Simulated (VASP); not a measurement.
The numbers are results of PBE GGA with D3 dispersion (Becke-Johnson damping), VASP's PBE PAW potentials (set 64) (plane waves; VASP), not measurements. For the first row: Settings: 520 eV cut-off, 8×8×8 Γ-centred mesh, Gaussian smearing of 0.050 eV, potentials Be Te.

```csv
system,energy (eV/atom)
BeTe (zinc blende),-4.1517
Be atom,-0.0387
Te atom,-0.7241
```

Atoms are spin-polarised in a large box without symmetry, with the spin fixed by Hund's rule, and may not be in the lowest state of each functional; no zero-point energy is added.  Spin-orbit coupling is left out, which shifts such energies by up to tenths of an eV for the heavy elements here.

Q: What is the cohesive energy per atom of BeTe?

A: The references average (1×(-0.0387) + 1×(-0.7241))/2 = -0.3814 eV, so the cohesive energy is -0.3814 − (-4.1517) = 3.770 eV/atom.
